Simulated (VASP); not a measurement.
Computed with PBEsol GGA, VASP's PBE PAW potentials (set 64) (plane waves; VASP).

A VASP calculation is set up with these files.

File POSCAR:
```
EuO
1
    0.0000000000     2.4488789181     2.4488789181
    2.4488789181     0.0000000000     2.4488789181
    2.4488789181     2.4488789181     0.0000000000
Eu O
1 1
Direct
  0.0000000000   0.0000000000   0.0000000000
  0.5000000000   0.5000000000   0.5000000000
```

**INCAR**
```
ALGO  =  Normal
EDIFF  =  1E-7
ENCUT  =  600
GGA  =  PS
ISIF  =  2
ISMEAR  =  0
LASPH  =  .TRUE.
LCHARG  =  .FALSE.
LMAXMIX  =  6
LREAL  =  .FALSE.
LWAVE  =  .FALSE.
NELM  =  100
PREC  =  Accurate
SIGMA  =  0.05
SYSTEM  =  EuO
```

### KPOINTS
```
Automatic mesh
0
Gamma
8 8 8
0 0 0
```

POTCAR, in this order: Eu_2 O (PBE.64 set). Program: vasp_std.

The 4f electrons are frozen in the core of the lanthanide potential, so 4f levels, which can set the real gap, and their magnetism are missing.

Problem. What does the run give for the energy per atom (σ→0), band gap (on the k-mesh)?

Solution. 
The energy per atom (σ→0) is -7.028 eV/atom and the band gap (on the k-mesh) comes out as 2.46 eV.

**OSZICAR**
```
...
DAV:   7    -0.140558220507E+02    0.83665E-01   -0.47584E-01   979   0.671E+00    0.109E+01
DAV:   8    -0.140558648450E+02   -0.42794E-04   -0.83473E-02   944   0.374E+00    0.455E-01
DAV:   9    -0.140554333152E+02    0.43153E-03   -0.23934E-03   834   0.480E-01    0.164E-01
DAV:  10    -0.140555025437E+02   -0.69228E-04   -0.57294E-04   982   0.288E-01    0.765E-02
DAV:  11    -0.140555017484E+02    0.79531E-06   -0.23554E-05  1004   0.568E-02    0.180E-02
DAV:  12    -0.140555026012E+02   -0.85284E-06   -0.18461E-06   698   0.140E-02    0.112E-03
DAV:  13    -0.140555026769E+02   -0.75645E-07   -0.61359E-08   670   0.328E-03
   1 F= -.14055503E+02 E0= -.14055503E+02  d E =-.117379E-14
```

The compound is EuO in the rock salt structure. It was relaxed first, which changed the volume by -13 %. Real EuO doesn't shrink like this: the starting cell was close to the measured one, and the collapse is an artefact of the frozen-4f setup. The energy and gap belong to this too small cell.
